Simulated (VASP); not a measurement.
Calculation: PBE GGA with D3 dispersion (zero damping), VASP's PBE PAW potentials (set 64) (plane waves; VASP).

Input for VASP

**KPOINTS**
```
Automatic mesh
0
Gamma
6 6 3
0 0 0
```

### INCAR
```
! general
SYSTEM   =  CdI2
PREC     =  Accurate
ENCUT    =  520
LREAL    =  F   ! projection in real space or not
LASPH    =  T

! electronic loop
EDIFF    =  1E-6   ! SCF stop (eV)
NELM     =  100   ! most electronic steps
ALGO     =  Normal   ! blocked Davidson
LMAXMIX  =  4   ! l cut-off of mixed one-centre charges

! smearing
ISMEAR   =  0
SIGMA    =  0.05   ! width (eV)

! functional
GGA      =  PE   ! PBE
IVDW     =  11

! ions
IBRION   =  2   ! conjugate gradients
NSW      =  60   ! most ionic steps
ISIF     =  3
EDIFFG   =  -0.02

! output
LWAVE    =  F
LCHARG   =  F
```

POSCAR:
```
CdI2
1
    2.1415456575    -3.7092661823     0.0000000000
    2.1415456575     3.7092661823    -0.0000000000
    0.0000000000     0.0000000000     6.9283002437
Cd I
1 2
Direct
  0.0000000000   0.0000000000   0.0000000000
  0.3333330000   0.6666670000   0.2500228307
  0.6666670000   0.3333330000   0.7499771693
```

POTCAR, in this order: Cd I (PBE.64 set). Program: vasp_std.

What will the output report for the number of irreducible k-points (NKPTS), largest plane-wave count, number of space-group operations, FFT grid (NGX, NGY, NGZ)?

The number of irreducible k-points (NKPTS) is 17, the largest plane-wave count comes out as 2990 and the number of space-group operations is 12. The FFT grid (NGX, NGY, NGZ) is 32 × 32 × 54.

The compound is CdI2 in the 1T layered structure. This run relaxes it. Symmetry was kept, so distortions that lower it aren't found. The start is the result of an earlier pass.
